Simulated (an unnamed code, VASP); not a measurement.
# LaN in two plane-wave programs, part 2 of 2

Wanted: the spread between two codes on one cell, functional and k mesh. The cell is generated by rule, not measured, and may not be a known phase. The cell is taken from a series of runs on this material, whose earlier steps may have relaxed or scaled it; both programs get it as it stands.

VASP 6.6.1 and the unnamed code.

So far: The starting structure; VASP: zone-centre phonons, PBEsol.

The structure was built from a prototype and need not be the compound's stable phase.

## Step 3: unnamed code: zone-centre phonons, PBEsol

Level of this step: the unnamed code beside VASP: Kohn-Sham DFT, plane waves, PBEsol (unnamed code).

The unnamed code runs on its default PAW (the set named soft_2) files.

The same cell, functional, mesh and smearing now go to the unnamed code, which takes its cutoff from its data sets.

The input, input.yaml:

```yaml
crystal:
  lattice:
    - [3.5183387472, 0.0, 0.0]
    - [-1.7591693736, 3.0469707342, 0.0]
    - [0.0, 0.0, 3.204033036]
  atoms:
    - { symbol: La, position: [0.0, 0.0, 0.0] }
    - { symbol: "N", position: [0.3333333333, 0.6666666667, 0.5] }
kpoints:
  mp_grid: { grid: [12, 12, 12] }
hamiltonian:
  xc: pbesol
scf:
  occupations: { method: methfessel_paxton, width: 0.15 }
output:
  eigenvalues: true
phonons:
  method: dfpt
```

Launch:

```
$ dft run input.yaml --threads 4 --pin off --max-ram 7168MiB --backend cpu --events-out ev --progress --plain --runs-dir out
```

Numbers of over 12 decimals in the logs are rounded to 6 here.

What it wrote:

```text
zone centre: on kpoints.mp_grid the ground state, and the responses unless they are solved on pairs of k-points, stand on 301 of the mesh's 1728 k-points, reduced under 4 symmetry operations, with k and −k counted as one. Each operation leaves every solved displacement unchanged or reverses it
Engine: dft, aarch64-unknown-linux-gnu
Pseudopotentials: kind: paw
Pseudopotential: La, paw, valence charge 11, recommended cutoff 420 eV (normal), La.paw
Pseudopotential: N, paw, valence charge 5, recommended cutoff 420 eV (normal), N.paw
Functional definition: PBEsol
  exchange = pbesol_x
  correlation = pbesol_c
Crystal: 2 atoms, lattice volume = 34.348 Å³
Basis set: ecut = 420 eV, 665 PW (Γ), exchange–correlation on 48×48×48 points (8 copies of the dense FFT grid, shifted against one another)
Bands: 12, of which v1, the nominal top of the filled ones, is band 8 counted from 1 (7 counted from 0)
Symmetry: 12 space group operations
k-points: 301 of 1728 (irreducible under 4 space group operations, time reversal used)
Non-local potential: La, projectors of the file, l = 0: 3, l = 1: 2, l = 2: 2, l = 3: 3
Non-local potential: N, projectors of the file, l = 0: 2, l = 1: 2, l = 2: 1
PAW form: soft (Blöchl's): semilocal exchange-correlation on the pseudo side does not see the compensation charge
PAW frozen core: La, regenerated for the run's functional, and the local potential with it (the file was generated under x = pbe(κ = 0.804, μ = 0.219515), c = pbe(β = 0.066725))
PAW frozen core: N, regenerated for the run's functional, and the local potential with it (the file was generated under x = pbe(κ = 0.804, μ = 0.219515), c = pbe(β = 0.066725))
PAW one-centre angular grid: La, 590 points (default); XC on 64 Gauss nodes
PAW one-centre angular grid: N, 110 points (default); XC on 64 Gauss nodes
Initial density: superposition of atomic densities (neutral atoms: chi_scale 0, normalization atom), corrected by the library's trained network
Initial wavefunctions: pseudopotential atomic-orbital guess
Functional: x = pbesol(κ = 0.804, μ = 0.123457), c = pbesol(β = 0.046)
SCF iter   1: F=—  HF=-6542.032025 eV  |F-HF|=—  |Δ(HF+E_count)|=         —  Δρ=1.06e-2  dr2=3.76e-2  ethr=1.77e-3  ⟨swp⟩=3.1  Hψ=15410  notcnv=0
preconditioner: auto → none  [metal: Δε(μ)=0.028 eV  Ē_g=11.738 eV  σ=0.150 eV  W_gap=0.16  n_scr=8 (ndim 8)  ℏωp=23.7 eV  f_vac=0.000  D(μ)=0.29/eV (n_scr^D=0)  sad-step TF]
SCF iter   2: F=—  HF=-6542.026306 eV  |F-HF|=—  |Δ(HF+E_count)|=   5.72e-3  S|Δr|=    0.00e0  Δρ=3.43e-3  dr2=3.21e-3  ethr=2.35e-4  ⟨swp⟩=2.3  Hψ=7361  notcnv=0
SCF iter   3: F=—  HF=-6542.026145 eV  |F-HF|=—  |Δ(HF+E_count)|=   1.61e-4  S|Δr|=    0.00e0  Δρ=1.86e-3  dr2=7.40e-4  ethr=2.00e-5  ⟨swp⟩=2.0  Hψ=5723  notcnv=0
SCF iter   4: F=—  HF=-6542.026276 eV  |F-HF|=—  |Δ(HF+E_count)|=   1.31e-4  S|Δr|=    0.00e0  Δρ=6.55e-4  dr2=8.25e-5  ethr=4.62e-6  ⟨swp⟩=2.1  Hψ=4344  notcnv=0
SCF iter   5: F=—  HF=-6542.026302 eV  |F-HF|=—  |Δ(HF+E_count)|=   2.63e-5  S|Δr|=    0.00e0  Δρ=1.30e-4  dr2=3.03e-6  ethr=5.15e-7  ⟨swp⟩=2.5  Hψ=5717  notcnv=0
SCF iter   6: F=—  HF=-6542.026305 eV  |F-HF|=—  |Δ(HF+E_count)|=   2.47e-6  S|Δr|=    0.00e0  Δρ=1.23e-5  dr2=2.36e-8  ethr=1.89e-8  ⟨swp⟩=2.7  Hψ=6094  notcnv=0
SCF iter   7: F=—  HF=-6542.026305 eV  |F-HF|=—  |Δ(HF+E_count)|=   2.84e-7  S|Δr|=    0.00e0  Δρ=1.14e-6  dr2=2.18e-10  ethr=1.47e-10  ⟨swp⟩=2.3  Hψ=5774  notcnv=0
SCF iter   8: F=-6542.026305 eV  HF=-6542.026305 eV  |F-HF|=1.82e-12  |Δ(HF+E_count)|=  4.26e-10  S|Δr|=    0.00e0  Δρ=1.16e-7  dr2=3.60e-12  ethr=1.00e-12  ⟨swp⟩=6.5  Hψ=17180  notcnv=0
SCF 1 converged in 8 iterations: F = -6542.026305 eV  dr2 = 3.60e-12
  greatest PAW one-centre occupation: 0.972 electrons in one spin orbital (limit 2), on the La atom at site 0 (counted from 0), in its partial waves of l = 0
DFPT response loops at Γ: preconditioner auto → Kerker (q_TF=auto, 2.402 Å⁻¹) (partly filled bands, converged f_vac=0.000); β = 1.00, the filter's whole step (`scf.mixing.beta` (0.50) is not read by the response loops under this deck's `scf.mixing.preconditioner`; to damp them name `kerker` or `kerker_dos`, under which they read `scf.mixing.beta`, and type it under 1.00, their step now; both keys bind the ground state too); Broyden in place of MSR1
SCF converged after 8 iterations
Stability not checked: this state was not tested for a lower state beside it, because cold or Methfessel-Paxton smearing, or corrected tetrahedra, fill the levels in a way that the test cannot read (fill_not_monotonic; see scf.lower_state_search)
Free energy (F): -6542.026305 eV
Harris-Foulkes:  -6542.026305 eV  (|F-HF|=1.82e-12)
Internal energy: -6542.026207 eV  (E = F + TS)
E sigma→0 (E₀):  -6542.026280 eV
Entropy (-TS):   -0.000097 eV (-0.049 meV/atom)
Fermi energy:    13.202676 eV
--- Per-component energies (eV) ---
  E_band       = 21.085483
  E_kinetic    = 323.176057
  E_local      = -391.644698  (includes V_loc(G=0)·N_el)
  E_nonlocal   = 144.080609
  E_hartree    = 127.528495
  E_xc         = -199.189387
  E_vxc        = -225.006735  (∫ρ·V_xc dr)
  E_paw        = -5451.637561  (= ΣΔE_a)
  E_vpaw       = -84.576842  (= ΣTr[D̂ρ^β])
  E_aug_tail   = 0.000090  (compensation charges beyond the density's cutoff)
  E_ewald      = -1094.537420
  E_core_change = 0.197608  (= ΣΔE_core)
  E_smearing   = -0.000097  (= −TS)
  E_closure    = 0.000000  (closes the sum)
  Σ components = -6542.026305   (vs F -6542.026305, Δ=0.00e0)
--- Band table (eV; the first three rows and the last of 301) ---
  k-point 0: bands = [... 4 lower, 0.7896, 11.4184, 11.4184, 12.7337, 13.1971, 14.9330, 16.3639, 16.3639]
  k-point 1: bands = [... 4 lower, 1.1203, 11.4411, 11.4411, 12.5479, 13.3697, 15.0253, 16.3632, 16.3632]
  k-point 2: bands = [... 4 lower, 1.7097, 11.4990, 11.4990, 11.9290, 13.9718, 15.2968, 16.3589, 16.3589]
  k-point 300: bands = [... 4 lower, 1.0722, 9.4371, 11.2080, 12.9419, 15.6111, 16.2309, 16.4393, 16.4582]
--- Phonons (Γ-DFPT): 4 representative perturbations + reference, on 301 of 1728 k-points (Σ response iterations 12) ---
  k mesh reduced under 4 symmetry operations, with k and −k counted as one. Each operation leaves every solved displacement unchanged or reverses it
  ASR residual: 1.319e-4 → 0.000e0 eV/Å²; symmetrization residual: 2.841e-6 eV/Å²
  ASR residual per site (eV/Å²): 1.32e-4 2.87e-5
  Γ frequencies (cm⁻¹): -179.50 0.00 0.00 0.00 186.96 186.96
  non-analytic LO–TO correction: not included (Born effective charges unavailable; polar crystals: no LO–TO splitting at Γ)
```

The job ended after 27 s (4 threads of Arm Neoverse N1, shared host).

In the SCF lines HF is the Harris–Foulkes energy and dr2 the Hartree energy of the density residual, in eV; the loop may stop once dr2 is under the threshold and the program's other checks hold. Hψ counts applications of the Hamiltonian.

## Step 4: Comparison

Known differences besides the PAW data sets themselves: the cutoff is 420 eV in the unnamed code and 600 eV in VASP; the unnamed code makes its cores anew for this functional, VASP keeps those of its PBE data sets. Total energies have different zeros and are not compared.

Compared:

| quantity | unnamed code | VASP | difference |
| --- | --- | --- | --- |
| mode 1 (cm⁻¹) | -179.5 | -181.9 | -1.34 % |
| mode 5 to 6 (cm⁻¹) | 187.0 | 185.9 | +0.57 % |

## Step 5: unnamed code: zone-centre phonons, PBEsol

Second derivatives magnify differences that forces hide, and they need a tight electronic threshold. The cell compared in this pair holds 31.65 Å³, against 34.35 Å³ for the pair before.

The cell is taken from a series of runs on this material, whose earlier steps may have relaxed or scaled it; both programs get it as it stands.

input.yaml, the sections that differ from step 3:

```yaml
crystal:
  lattice:
    - [3.1650140788, 0.0, 0.0]
    - [0.0, 3.1650140788, 0.0]
    - [0.0, 0.0, 3.1591047591]
  atoms:
    - { symbol: La, position: [0.0, 0.0, 0.0154983478] }
    - { symbol: "N", position: [0.5, 0.5, 0.3923958899] }
# kpoints, hamiltonian, scf, output, phonons: as in step 3
```

What it wrote:

```text
[...]
Crystal: 2 atoms, lattice volume = 31.646 Å³
Basis set: ecut = 420 eV, 619 PW (Γ), exchange–correlation on 48×48×48 points (8 copies of the dense FFT grid, shifted against one another)
Bands: 12, of which v1, the nominal top of the filled ones, is band 8 counted from 1 (7 counted from 0)
Symmetry: 8 space group operations
k-points: 343 of 1728 (irreducible under 4 space group operations, time reversal used)
[...]
k-point 1: bands = [... 4 lower, 2.4521, 12.4629, 13.7957, 14.3168, 14.3168, 16.0471, 17.5905, 17.6277]
  k-point 2: bands = [... 4 lower, 2.8064, 12.4918, 13.9557, 14.1317, 14.1317, 16.0808, 17.4895, 17.6602]
  k-point 342: bands = [... 4 lower, 2.6536, 10.1983, 10.1983, 10.3108, 17.7690, 17.7949, 17.7949, 18.1555]
[...]
ASR residual: 2.576e-5 → 0.000e0 eV/Å²; symmetrization residual: 5.332e-7 eV/Å²
  ASR residual per site (eV/Å²): 1.65e-5 2.58e-5
  Γ frequencies (cm⁻¹): -207.62 -207.62 0.00 0.00 0.00 219.07
[...]
[key lines of the parts left out:]
SCF converged after 9 iterations
Free energy (F): -6541.533244 eV
Fermi energy:    14.280729 eV
```

It took 29 s on 4 threads of Arm Neoverse N1, shared host.

## Step 6: VASP: zone-centre phonons, PBEsol

The same cell, functional, mesh and smearing now go to VASP, with its own data sets and cutoff.

The input, INCAR:

```
SYSTEM = LaN
PREC = Accurate
ENCUT = 600
EDIFF = 1E-08
NELM = 200
ISMEAR = 1
SIGMA = 0.15
LREAL = .FALSE.
ALGO = Normal
GGA = PS
NBANDS = 14
LASPH = .TRUE.
LORBIT = 11
LWAVE = .FALSE.
LCHARG = .FALSE.
ISIF = 2
IBRION = 8
GGA_COMPAT = .FALSE.
LMAXMIX = 6
KPAR = 2
```

The input, POSCAR:

```
LaN
1.0
    3.1650140788      0.0000000000      0.0000000000
    0.0000000000      3.1650140788      0.0000000000
    0.0000000000      0.0000000000      3.1591047591
La N
1 1
Direct
    0.0000000000      0.0000000000      0.0154983478
    0.5000000000      0.5000000000      0.3923958899
```

The input, KPOINTS:

```
Automatic mesh
0
Gamma
12 12 12
0 0 0
```

PAW data sets: La and N (PBE family, release 64).

Launch:

```
$ mpirun -np 2 vasp_std
```

What it wrote:

```text
[banner, memory and clock lines left out]
running    2 mpi-ranks, on    1 nodes
[...]
[... a notice as in an earlier step ...]

 LDA part: xc-table for (Slater+PW92), standard interpolation
 POSCAR, INCAR and KPOINTS ok, starting setup
[...]
entering main loop
       N       E                     dE             d eps       ncg     rms          rms(c)
DAV:   1     0.132686747334E+03    0.13269E+03   -0.68205E+03  5840   0.199E+03
DAV:   2     0.121199830099E+01   -0.13147E+03   -0.11897E+03  6876   0.257E+02
DAV:   3    -0.169226600274E+02   -0.18135E+02   -0.16979E+02  8266   0.119E+02
DAV:   4    -0.175619873450E+02   -0.63933E+00   -0.63096E+00  8924   0.215E+01
[...]
DAV:  18    -0.157509525391E+02    0.16594E-07   -0.29179E-08  6302   0.154E-03    0.347E-04
DAV:  19    -0.157509525227E+02    0.16336E-07   -0.76540E-09  4934   0.106E-03    0.686E-05
DAV:  20    -0.157509525239E+02   -0.11523E-08   -0.26606E-09  4148   0.898E-04
   1 F= -.15750953E+02 E0= -.15751337E+02  d E =0.115487E-02
[...]
RMM:  19    -0.232318676365E+00    0.77239E-08   -0.18364E-07 36898   0.389E-04    0.661E-05
RMM:  20    -0.232318680282E+00   -0.39172E-08   -0.23668E-07 35091   0.347E-04    0.602E-05
RMM:  21    -0.232318682000E+00   -0.17185E-08   -0.12444E-07 36545   0.311E-04    0.572E-05
 first order change of Fermi-energy   0.50915E-03
 force on displaced ion       2 direction 1 :   2.002   0.000  -0.001
 Linear response progress:
  Degree of freedom:   4/  4
       N       E                     dE             d eps       ncg     rms          rms(c)
RMM:   1    -0.233602828951E+00   -0.23360E+00    0.29067E-02 12166   0.283E+00
RMM:   2    -0.225473920018E+00    0.81289E-02   -0.12602E-02  8722   0.128E+00    0.129E-01
RMM:   3    -0.227172901200E+00   -0.16990E-02   -0.23660E-03  9765   0.402E-01    0.686E-02
RMM:   4    -0.228282811182E+00   -0.11099E-02   -0.12044E-03 11845   0.236E-01    0.267E-02
[...]
RMM:  17    -0.228533874509E+00   -0.81116E-08   -0.18606E-07 14294   0.527E-04    0.489E-05
RMM:  18    -0.228533851268E+00    0.23241E-07   -0.20822E-07 13381   0.440E-04    0.540E-05
RMM:  19    -0.228533850247E+00    0.10208E-08   -0.88216E-08 13981   0.348E-04    0.573E-05
 first order change of Fermi-energy  -0.68407E-01
 force on displaced ion       2 direction 3 :  -0.000  -0.000  -2.238
 Linear response finished
```

OUTCAR, selected parts (step 6):

```text
  Total       -0.0371493     -0.0371493     -0.0354959      0.0000000      0.0000000      0.0000000
  in kB       -1.8808151     -1.8808151     -1.7971060      0.0000000      0.0000000      0.0000000
  external PRESSURE =      -1.8529121 kB  Pullay stress =       0.0000000 kB

 POSITION                                       TOTAL-FORCE (eV/Angst)
 -----------------------------------------------------------------------------------
      0.00000      0.00000      0.04896         0.000000     -0.000000      0.006709
      1.58251      1.58251      1.23962         0.000000      0.000000     -0.006709
 -----------------------------------------------------------------------------------
    total drift:                                0.000000      0.000000     -0.000000

[... 2 further parts left out ...]
```

## Step 7: Side by side

Both answers:

| quantity | unnamed code | VASP | difference |
| --- | --- | --- | --- |
| mode 1 to 2 (cm⁻¹) | -207.6 | -206.7 | +0.43 % |
| mode 6 (cm⁻¹) | 219.1 | 218.8 | +0.15 % |

## Step 8: Summary of results

| Quantity | Value |
| --- | --- |
| difference in mode 1 (zone-centre phonons, PBEsol) | -1.3 % |
| difference in mode 1 to 2 (zone-centre phonons, PBEsol) | 0.43 % |

What this shows: The difference in mode 1 is -1.3 % (zone-centre phonons, PBEsol), within the 3 % picked in this series as the mark of a large difference. How closely two codes agree says nothing of how well the functional describes the real material.

[Lines on the potential files, build, host, timing and source positions are cut from VASP's logs without a mark.]

[Logs are printed without paths, hosts, clocks, repeated set-up lines and the standing remarks that a program may print on its own settings, such as how far it seeks lower states.]

[Hosts, paths, dates, database ids (printed as entryN), source tags and the programs' standing remarks are cut or masked in the printed files.]
